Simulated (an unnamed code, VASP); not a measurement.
# Cross-check of Ru (Ru(0001), 6 layers) between VASP and the unnamed code

One calculation is typed for both programs; each brings its own data sets. How far apart do they land? Of the first pair: The structure shown is the start of the unnamed-code relaxation below; VASP solves that cell, so the two are compared at the walk's first step.

Calculated with the unnamed code; plane waves, with VASP 6.6.1 beside it; PBE.

### Step 1. The structure

The cell holds 6 atoms: 6 Ru. Its edges and angles: a = 2.700 Å, b = 2.700 Å, c = 26.692 Å, α = 90.0°, β = 90.0°, γ = 60.0°. Vacuum lies along c.

### Step 2. The unnamed code: relaxation, PBE

The unnamed code runs on its default PAW (the set named soft_2) files.

The two programs are compared at the cell with which this relaxation starts, whose forces are those of its first step.

The input, input.yaml:

```yaml
crystal:
  lattice:
    - [2.7, 0.0, 0.0]
    - [1.35, 2.3382685902, 0.0]
    - [0.0, 0.0, 26.692]
  atoms:
    - { symbol: Ru, position: [0.6666666667, 0.6666666667, 0.2997152705] }
    - { symbol: Ru, position: [0.0, 0.0, 0.3798291623] }
    - { symbol: Ru, position: [0.6666666667, 0.6666666667, 0.4599430541] }
    - { symbol: Ru, position: [0.0, 0.0, 0.5400569459] }
    - { symbol: Ru, position: [0.6666666667, 0.6666666667, 0.6201708377] }
    - { symbol: Ru, position: [0.0, 0.0, 0.7002847295] }
kpoints:
  mp_grid: { grid: [12, 12, 1] }
hamiltonian:
  xc: pbe
scf:
  occupations: { method: fermi_dirac, width: 0.1 }
  convergence: { dr2_threshold: 1.0e-08 }
efield:
  axis: 3
  dipole_correction: true
  ramp_position: 0.97
  ramp_width: 0.04
relax:
  f_tol: 0.01
  constraints: [{ sites: [2, 3] }]
output:
  write_potential: true
  write_density: true
  volumetric_format: npy
```

The run is started by

```
> dft run input.yaml --threads 2 --pin off --max-ram 4096MiB --backend cpu --events-out ev --progress --plain --runs-dir out
```

Numbers of over 12 decimals in the logs are rounded to 6 here.

Log:

```text
Engine: dft, aarch64-unknown-linux-gnu
Pseudopotentials: kind: paw
Pseudopotential: Ru, paw, valence charge 16, recommended cutoff 420 eV (normal), Ru.paw
Functional definition: PBE
  parameter kappa = 0.804
  parameter beta = 0.066725
  exchange = pbe_x(kappa = kappa, mu = beta*pi^2/3)
  correlation = pbe_c(beta = beta)
Crystal: 6 atoms, lattice volume = 168.515 Å³
Basis set: ecut = 420 eV, 3335 PW (Γ), exchange–correlation on 40×40×360 points (8 copies of the dense FFT grid, shifted against one another)
Bands: 58, of which v1, the nominal top of the filled ones, is band 48 counted from 1 (47 counted from 0)
Symmetry: 6 space group operations
k-points: 19 of 144 (time reversal used)
Non-local potential: Ru, projectors of the file, l = 0: 3, l = 1: 2, l = 2: 2, l = 3: 1
PAW form: soft (Blöchl's): semilocal exchange-correlation on the pseudo side does not see the compensation charge
PAW one-centre angular grid: Ru, 590 points (default); XC on 64 Gauss nodes
Initial density: superposition of atomic densities (neutral atoms: chi_scale 0, normalization atom), corrected by the library's trained network
Initial wavefunctions: pseudopotential atomic-orbital guess
Functional: x = pbe(κ = 0.804, μ = 0.219515), c = pbe(β = 0.066725)
SCF iter   1: F=—  HF=-35270.173738 eV  |F-HF|=—  |Δ(HF+E_count)|=         —  Δρ=1.27e-2  dr2=3.34e0  ethr=1.77e-3  p=0.000 e·Å  D=4.48e-5 V/Å  ΔV_dip=-0.00 eV  dr2_dipole=4.33e-5  V_vac-E_F(+/−)=4.64/4.64 eV  ⟨swp⟩=7.7  Hψ=4616  notcnv=0
efield: sawtooth ramp at fractional position 0.9700 (set: `efield.ramp_position`, or a place that a band, a saddle search or an elastic batch's reference lends), width 0.0400; the density the first Hamiltonian is built on has a dipole p = 0.000 e·Å; the dipole correction subtracts the counter field D = 4.48e-5 V/Å, which shifts the + side's vacuum level by -0.00 eV against the − side's; the planar-averaged density in the ramp window peaks in size at 1.2e-5 e/Å³
preconditioner: auto → LDOS  [metal: Δε(μ)=0.040 eV  Ē_g=4.765 eV  σ=0.100 eV  W_gap=0.10  n_scr=20 (ndim 8)  ℏωp=19.8 eV  f_vac=0.472  D(μ)=5.62/eV (n_scr^D=20)  β→1.0]
SCF iter   2: F=—  HF=-35270.136082 eV  |F-HF|=—  |Δ(HF+E_count)|=   3.77e-2  Δρ=5.35e-3  dr2=3.37e-1  ethr=1.77e-3  p=0.000 e·Å  D=1.14e-5 V/Å  ΔV_dip=-0.00 eV  dr2_dipole=5.44e-6  V_vac-E_F(+/−)=4.96/4.96 eV  ⟨swp⟩=1.2  Hψ=1276  notcnv=0
SCF iter   3: F=—  HF=-35270.129378 eV  |F-HF|=—  |Δ(HF+E_count)|=   6.70e-3  Δρ=9.74e-4  dr2=7.06e-3  ethr=3.51e-4  p=-0.000 e·Å  D=-3.82e-5 V/Å  ΔV_dip=0.00 eV  dr2_dipole=1.03e-5  V_vac-E_F(+/−)=5.02/5.02 eV  ⟨swp⟩=1.4  Hψ=1172  notcnv=0
SCF iter   4: F=—  HF=-35270.128318 eV  |F-HF|=—  |Δ(HF+E_count)|=   1.06e-3  Δρ=2.19e-4  dr2=3.90e-4  ethr=7.36e-6  p=0.000 e·Å  D=3.34e-5 V/Å  ΔV_dip=-0.00 eV  dr2_dipole=8.01e-7  V_vac-E_F(+/−)=5.04/5.04 eV  ⟨swp⟩=2.3  Hψ=1712  notcnv=0
SCF iter   5: F=—  HF=-35270.128283 eV  |F-HF|=—  |Δ(HF+E_count)|=   3.51e-5  Δρ=9.14e-5  dr2=2.90e-5  ethr=4.07e-7  p=0.000 e·Å  D=2.23e-6 V/Å  ΔV_dip=-0.00 eV  dr2_dipole=8.73e-10  V_vac-E_F(+/−)=5.06/5.06 eV  ⟨swp⟩=2.3  Hψ=1616  notcnv=0
SCF iter   6: F=—  HF=-35270.128288 eV  |F-HF|=—  |Δ(HF+E_count)|=   4.25e-6  Δρ=5.32e-5  dr2=1.49e-5  ethr=3.02e-8  p=0.000 e·Å  D=5.57e-6 V/Å  ΔV_dip=-0.00 eV  dr2_dipole=3.07e-8  V_vac-E_F(+/−)=5.07/5.07 eV  ⟨swp⟩=2.9  Hψ=2106  notcnv=0
SCF iter   7: F=—  HF=-35270.128284 eV  |F-HF|=—  |Δ(HF+E_count)|=   4.01e-6  Δρ=2.01e-5  dr2=8.85e-7  ethr=1.55e-8  p=0.000 e·Å  D=1.07e-7 V/Å  ΔV_dip=-0.00 eV  dr2_dipole=1.93e-9  V_vac-E_F(+/−)=5.07/5.07 eV  ⟨swp⟩=2.2  Hψ=1612  notcnv=0
SCF iter   8: F=—  HF=-35270.128285 eV  |F-HF|=—  |Δ(HF+E_count)|=   1.81e-6  Δρ=7.11e-6  dr2=7.68e-8  ethr=9.22e-10  p=0.000 e·Å  D=6.13e-9 V/Å  ΔV_dip=-0.00 eV  dr2_dipole=8.47e-10  V_vac-E_F(+/−)=5.08/5.08 eV  ⟨swp⟩=3.2  Hψ=2034  notcnv=0
SCF iter   9: F=-35270.128286 eV  HF=-35270.128286 eV  |F-HF|=3.53e-8  |Δ(HF+E_count)|=   2.44e-7  Δρ=1.80e-6  dr2=4.31e-9  ethr=1.04e-11  p=0.000 e·Å  D=1.62e-7 V/Å  ΔV_dip=-0.00 eV  dr2_dipole=3.20e-12  V_vac-E_F(+/−)=5.08/5.08 eV  ⟨swp⟩=11.2  Hψ=8716  notcnv=0
SCF 1 converged in 9 iterations: F = -35270.128286 eV  dr2 = 4.31e-9
  greatest PAW one-centre occupation: 0.998 electrons in one spin orbital (limit 2), on the Ru atom at site 0 (counted from 0), in its partial waves of l = 0
relax step   1: F+E_penalty+E_count = -35270.12828567 eV  Δ(F+E_penalty+E_count) = +0.000e0 eV  max|allowed force component| = 6.944e-1 eV/Å  Δτ_max = 0.0000 Å  (9 SCF iters, accepted)
Initial density: handed on by an earlier stage of this run
Initial wavefunctions: those handed on with the density
iter 1 solved again at ethr=3.41e-4 eV; its pass at ethr=3.10e-3 eV (dr2=3.28e-1 eV) is discarded
[...]
efield: sawtooth ramp at fractional position 0.9700 (set: `efield.ramp_position`, or a place that a band, a saddle search or an elastic batch's reference lends), width 0.0400; the density the first Hamiltonian is built on has a dipole p = -0.000 e·Å; the dipole correction subtracts the counter field D = -1.53e-7 V/Å, which shifts the + side's vacuum level by +0.00 eV against the − side's; the planar-averaged density in the ramp window peaks in size at 2.5e-6 e/Å³
preconditioner: auto → LDOS  [metal: Δε(μ)=0.027 eV  Ē_g=4.816 eV  σ=0.100 eV  W_gap=0.07  n_scr=20 (ndim 8)  ℏωp=19.8 eV  f_vac=0.472  D(μ)=5.98/eV (n_scr^D=20)  β→1.0]
SCF iter   2: F=—  HF=-35270.168073 eV  |F-HF|=—  |Δ(HF+E_count)|=   1.44e-5  Δρ=1.50e-4  dr2=4.99e-5  ethr=6.84e-7  p=0.000 e·Å  D=4.00e-6 V/Å  ΔV_dip=-0.00 eV  dr2_dipole=7.45e-8  V_vac-E_F(+/−)=5.03/5.03 eV  ⟨swp⟩=2.3  Hψ=1605  notcnv=0
SCF iter   3: F=—  HF=-35270.168062 eV  |F-HF|=—  |Δ(HF+E_count)|=   1.11e-5  Δρ=6.58e-5  dr2=1.38e-5  ethr=5.19e-8  p=-0.000 e·Å  D=-8.74e-7 V/Å  ΔV_dip=0.00 eV  dr2_dipole=1.03e-10  V_vac-E_F(+/−)=5.03/5.03 eV  ⟨swp⟩=3.2  Hψ=2271  notcnv=0
SCF iter   4: F=—  HF=-35270.168059 eV  |F-HF|=—  |Δ(HF+E_count)|=   2.68e-6  Δρ=1.18e-5  dr2=2.92e-7  ethr=1.44e-8  p=0.000 e·Å  D=4.94e-8 V/Å  ΔV_dip=-0.00 eV  dr2_dipole=1.44e-9  V_vac-E_F(+/−)=5.03/5.03 eV  ⟨swp⟩=2.2  Hψ=1680  notcnv=0
SCF iter   5: F=—  HF=-35270.168060 eV  |F-HF|=—  |Δ(HF+E_count)|=   1.46e-6  Δρ=4.00e-6  dr2=2.32e-8  ethr=3.05e-10  p=0.000 e·Å  D=1.38e-8 V/Å  ΔV_dip=-0.00 eV  dr2_dipole=6.04e-10  V_vac-E_F(+/−)=5.03/5.03 eV  ⟨swp⟩=3.1  Hψ=2247  notcnv=0
SCF iter   6: F=-35270.168061 eV  HF=-35270.168060 eV  |F-HF|=1.21e-8  |Δ(HF+E_count)|=   5.11e-8  Δρ=1.34e-6  dr2=2.81e-9  ethr=1.04e-11  p=-0.000 e·Å  D=-2.69e-7 V/Å  ΔV_dip=0.00 eV  dr2_dipole=3.70e-11  V_vac-E_F(+/−)=5.03/5.03 eV  ⟨swp⟩=10.5  Hψ=8113  notcnv=0
SCF 4 converged in 6 iterations: F = -35270.168061 eV  dr2 = 2.81e-9
relax step   4: F+E_penalty+E_count = -35270.16806051 eV  Δ(F+E_penalty+E_count) = -5.389e-5 eV  max|allowed force component| = 3.803e-3 eV/Å  Δτ_max = 0.0029 Å  (6 SCF iters, accepted)
NSCF: frozen V_eff on 19 k-points
the band table was solved once a step of the walk had ended and its energy, with any forces and stress, was formed, with the checks that follow a solve (4625 applications of the Hamiltonian). They found nothing against the state; the energy, forces and stress were not computed again (output.eigenvalues in the input reference)
WARN: The output density's exchange-correlation potential varies sharply where the density is thin. Do not read a vacuum level from v_tot or v_xc, or from such a field of the output density. On a cell that repeats whose density bears no net charge and no dipole along the vacuum's axis use v_es (v_loc + v_h of the components); under efield.dipole_correction with no amplitude use v_es + v_field, which holds any externa [...]
SCF converged after 6 iterations
Free energy (F): -35270.168061 eV
Harris-Foulkes:  -35270.168060 eV  (|F-HF|=1.21e-8)
Internal energy: -35269.969055 eV  (E = F + TS)
E sigma→0 (E₀):  -35270.068558 eV
Entropy (-TS):   -0.199005 eV (-33.168 meV/atom)
Fermi energy:    8.848546 eV
Dipole field:    D = -0.000009 V/Å  (p = -0.000009 e·Å, saw-weighted, corrected)
Work function:   Φ+ = 5.0281 eV   Φ− = 5.0280 eV
Levels:          The Fermi level and band energies are counted from a zero that moves with the ramp; work functions are not
--- Per-component energies (eV) ---
  E_band       = -1721.533156
  E_kinetic    = 3083.795416
  E_local      = -169605.735006  (includes V_loc(G=0)·N_el)
  E_nonlocal   = 2060.145919
  E_hartree    = 82751.895823
  E_xc         = -1141.223975
  E_vxc        = -1432.456492  (∫ρ·V_xc dr)
  E_paw        = -20765.033459  (= ΣΔE_a)
  E_vpaw       = -1331.066716  (= ΣTr[D̂ρ^β])
  E_aug_tail   = -0.001157  (compensation charges beyond the density's cutoff)
  E_efield     = 0.000000  (sawtooth field / dipole correction)
  E_vefield    = 0.000235  (∫n·V_field dr)
  E_ewald      = 68346.187383
  E_smearing   = -0.199005  (= −TS)
  E_closure    = -0.000000  (closes the sum)
  Σ components = -35270.168061   (vs F -35270.168061, Δ=0.00e0)
--- Forces (eV/Å), atoms counted from 1 ---
  atom   1  Ru    -0.00000000     0.00000000     0.00043657
  atom   2  Ru     0.00000000     0.00000000    -0.00379770
  atom   3  Ru    -0.00000000    -0.00000000    -0.35648402
  atom   4  Ru     0.00000000     0.00000000     0.35648699
  atom   5  Ru    -0.00000000     0.00000000     0.00380274
  atom   6  Ru     0.00000000     0.00000000    -0.00044321
  max |Σ_I F_I| component: 1.38e-6 eV/Å
--- Band table (eV; the first three rows and the last of 19) ---
  k-point 0: bands = [... 44 lower, 6.8180, 6.8180, 7.7658, 7.7658, 8.0027, 8.3564, 8.3564, 9.0779, ... 6 higher]
  k-point 1: bands = [... 44 lower, 6.8872, 6.9873, 7.5540, 7.6949, 7.7708, 8.2444, 8.2975, 8.6197, ... 6 higher]
  k-point 2: bands = [... 44 lower, 7.0429, 7.2336, 7.4688, 7.4688, 7.6911, 7.8420, 8.2634, 8.2926, ... 6 higher]
  k-point 18: bands = [... 44 lower, 7.6318, 8.0290, 8.9420, 9.4976, 9.4976, 9.8273, 9.8952, 9.8952, ... 6 higher]
--- Relaxed structure (4 steps of the walk, 4 accepted, 0 SCFs on fresh bases) ---
  F+E_penalty+E_count = -35270.16806051 eV   max|allowed force component| = 3.803e-3 eV/Å
  atoms:
    - { symbol: Ru, position: [0.666667, 0.666667, 0.301189] }
    - { symbol: Ru, position: [-6.466786520196788e-19, 0, 0.378945] }
    - { symbol: Ru, position: [0.666667, 0.666667, 0.4599430541] }
    - { symbol: Ru, position: [0.0, 0.0, 0.540057] }
    - { symbol: Ru, position: [0.666667, 0.666667, 0.621055] }
    - { symbol: Ru, position: [-1.0782288175839316e-18, 0, 0.698811] }
```

The job ended after 38 s (2 threads of Arm Neoverse V1, shared host; peak memory 0.47 GiB).

In the SCF lines HF is the Harris–Foulkes energy and dr2 the Hartree energy of the density residual, in eV; the loop may stop once dr2 is under the threshold and the program's other checks hold. Hψ counts applications of the Hamiltonian.

### Step 3. VASP: single point, PBE, start cell, pair 1

The same cell, functional, mesh and smearing now go to VASP, with its own data sets.

Lines of VASP's logs that name or quote its potential files are left out.

The input, INCAR:

```
SYSTEM = Ru
PREC = Accurate
ENCUT = 400
EDIFF = 1E-06
NELM = 120
ISMEAR = -1
SIGMA = 0.1
LREAL = .FALSE.
ALGO = Normal
GGA = PE
NBANDS = 52
LASPH = .TRUE.
LORBIT = 11
LWAVE = .FALSE.
LCHARG = .FALSE.
ISIF = 2
LDIPOL = .TRUE.
IDIPOL = 3
DIPOL = 0.5 0.5 0.5
LVHAR = .TRUE.
GGA_COMPAT = .FALSE.
NELMDL = -8
KPAR = 2
```

The input, POSCAR:

```
Ru
1.0
    2.7000000000      0.0000000000      0.0000000000
    1.3500000000      2.3382685902      0.0000000000
    0.0000000000      0.0000000000     26.6920000000
Ru
6
Direct
    0.6666665498      0.6666667251      0.2997152705
    0.9999998832      0.0000000585      0.3798291623
    0.6666665498      0.6666667251      0.4599430541
    0.9999998832      0.0000000585      0.5400569459
    0.6666665498      0.6666667251      0.6201708377
    0.9999998832      0.0000000585      0.7002847295
```

The input, KPOINTS:

```
Automatic mesh
0
Gamma
12 12 1
0 0 0
```

Potentials, in the order of the species: Ru_pv (PBE family, release 64).

The run is started by

```
> mpirun -np 2 vasp_std
```

Log:

```text
[banner, memory and clock lines left out]
running    2 mpi-ranks, on    1 nodes
 distrk:  each k-point on    1 cores,    2 groups
 distr:  one band on    1 cores,    1 groups

 POSCAR found type information on POSCAR Ru
 POSCAR found :  1 types and       6 ions
 LDA part: xc-table for (Slater+PW92), standard interpolation
 POSCAR, INCAR and KPOINTS ok, starting setup
 FFT: planning ... GRIDC
 FFT: planning ... GRID_SOFT
 FFT: planning ... GRID
 WAVECAR not read
 entering main loop
       N       E                     dE             d eps       ncg     rms          rms(c)
DAV:   1     0.816550400103E+03    0.81655E+03   -0.48281E+04  2456   0.133E+03
DAV:   2    -0.313832599951E+02   -0.84793E+03   -0.81876E+03  2156   0.443E+02
DAV:   3    -0.567048424498E+02   -0.25322E+02   -0.24207E+02  2468   0.749E+01
DAV:   4    -0.574274271729E+02   -0.72258E+00   -0.71617E+00  2412   0.103E+01
DAV:   5    -0.574555610932E+02   -0.28134E-01   -0.28089E-01  2576   0.180E+00
DAV:   6    -0.574564881617E+02   -0.92707E-03   -0.92227E-03  2532   0.282E-01
DAV:   7    -0.574565223358E+02   -0.34174E-04   -0.34141E-04  2592   0.491E-02
DAV:   8    -0.574565243844E+02   -0.20487E-05   -0.20466E-05  1908   0.846E-03    0.288E+01
DAV:   9    -0.574701604578E+02   -0.13636E-01   -0.25776E+01  2256   0.316E+01    0.183E+01
DAV:  10    -0.103830790620E+03   -0.46361E+02   -0.14795E+02  2632   0.806E+01    0.608E+01
DAV:  11    -0.643046748005E+02    0.39526E+02   -0.46528E+01  2352   0.209E+01    0.291E+01
DAV:  12    -0.562470594823E+02    0.80576E+01   -0.21422E+01  2312   0.317E+01    0.160E+01
DAV:  13    -0.534066500409E+02    0.28404E+01   -0.84382E+00  2448   0.166E+01    0.433E+00
DAV:  14    -0.534127559381E+02   -0.61059E-02   -0.62626E-01  2248   0.412E+00    0.333E+00
[...]
DAV:  24    -0.533899634044E+02   -0.24757E-04   -0.74741E-06  1648   0.155E-02    0.156E-02
DAV:  25    -0.533899947407E+02   -0.31336E-04   -0.19463E-05  1912   0.288E-02    0.102E-02
DAV:  26    -0.533900096853E+02   -0.14945E-04   -0.46281E-06  1416   0.168E-02    0.171E-03
DAV:  27    -0.533900243799E+02   -0.14695E-04   -0.79976E-07  1196   0.311E-03    0.139E-03
DAV:  28    -0.533900355044E+02   -0.11124E-04   -0.51027E-07  1176   0.217E-03    0.106E-03
DAV:  29    -0.533900426251E+02   -0.71208E-05   -0.30282E-07  1160   0.226E-03    0.897E-04
DAV:  30    -0.533900458982E+02   -0.32730E-05   -0.21417E-07  1148   0.851E-04    0.435E-04
DAV:  31    -0.533900466521E+02   -0.75389E-06   -0.53861E-08  1044   0.769E-04
   1 F= -.53390047E+02 E0= -.53290665E+02  d E =-.198764E+00
```

(Continued in part 2 of 2.)

[Lines on the potential files, build, host, timing and source positions are cut from VASP's logs without a mark.]

[Logs are printed without paths, hosts, clocks, repeated set-up lines and the standing remarks that a program may print on its own settings, such as how far it seeks lower states.]

[Hosts, paths, dates, database ids (printed as entryN), source tags and the programs' standing remarks are cut or masked in the printed files.]

[VASP runs that did not converge can be left out without a line of their own.]
